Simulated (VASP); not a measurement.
Input:

```
CELL_PARAMETERS angstrom
      1.80664     1.04306     5.03379
     -1.80664     1.04306     5.03379
      0.00000    -2.08613     5.03379
ATOMIC_POSITIONS crystal
  Na 0.49473 0.49473 0.49473
  C  0.99920 0.99920 0.99920
  N  0.07817 0.07817 0.07817
  O  0.91790 0.91790 0.91790
```

Method: PBEsol GGA, VASP's PBE PAW potentials (set 64) (plane waves; VASP 6.6.1). Numerical set-up: 520 eV cut-off, 8×8×8 Γ-centred mesh, tetrahedra with Blöchl corrections, potentials Na_pv C N O.

Question: Predict the energy per atom (σ→0), band gap (on the k-mesh) with the smallest direct gap where there is one.

Answer: 
The band gap (on the k-mesh) is 4.39 eV. The smallest direct gap (on the k-mesh) comes out as 4.56 eV. The energy per atom (σ→0) is -7.141 eV/atom.

The absolute energy has meaning only against runs of the same code, potentials and settings.

The structure comes from a computed database's NaCNO entry (R3m); how it stands against other phases isn't given here. It was relaxed first.
